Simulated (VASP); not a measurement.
Level of theory: PBE GGA, VASP's PBE PAW potentials (set 64) (plane waves; VASP 6.6.1).

Input for VASP

### KPOINTS
```
Automatic mesh
0
Gamma
6 6 6
0 0 0
```

**INCAR**
```
ALGO = Normal
EDIFF = 1E-6
ENCUT = 300
GGA = PE
ISIF = 2
ISMEAR = -1
LASPH = .TRUE.
LCHARG = .FALSE.
LMAXMIX = 4
LREAL = .FALSE.
LWAVE = .FALSE.
NELM = 100
PREC = Accurate
SIGMA = 0.01
SYSTEM = PbTe
```

### POSCAR
```
PbTe
6.460
  0.0000000000   0.5000000000   0.5000000000
  0.5000000000   0.0000000000   0.5000000000
  0.5000000000   0.5000000000   0.0000000000
Te Pb
1 1
direct
  0.5041110000   0.4850110000   0.4985180000
 -0.0041110000   0.0149890000   0.0014820000
```

POTCAR, in this order: Te Pb_d (PBE.64 set). Program: vasp_std.

At this cut-off the stress carries a Pulay error, which pulls relaxed volumes low. Unless said otherwise, spin-orbit coupling is left out, though it shifts the bands of the heavy elements here.

Problem. What does the run give for the energy per atom (σ→0), pressure, band gap (on the k-mesh)?

Solution. 
- energy per atom (σ→0): -361.6 kJ/mol of atoms
- band gap (on the k-mesh): 0.76 eV
- pressure: 2.03 GPa

File OSZICAR:
```
...
DAV:   6    -0.749662338269E+01    0.11598E+00   -0.27148E-01  4018   0.395E+00    0.215E+00
DAV:   7    -0.749315929578E+01    0.34641E-02   -0.88777E-02  3914   0.162E+00    0.935E-01
DAV:   8    -0.749467840915E+01   -0.15191E-02   -0.97085E-03  3478   0.111E+00    0.162E-01
DAV:   9    -0.749470149339E+01   -0.23084E-04   -0.91062E-04  4558   0.347E-01    0.587E-02
DAV:  10    -0.749474685075E+01   -0.45357E-04   -0.12327E-04  3202   0.813E-02    0.221E-02
DAV:  11    -0.749475499902E+01   -0.81483E-05   -0.29663E-05  3676   0.454E-02    0.124E-02
DAV:  12    -0.749475490402E+01    0.95000E-07   -0.20524E-06  3382   0.131E-02
   1 F= -.74947549E+01 E0= -.74947549E+01  d E =-.178068E-12
```

The structure is a typed PbTe crystal. The cell was not relaxed at this level, atoms are displaced from their ideal sites.
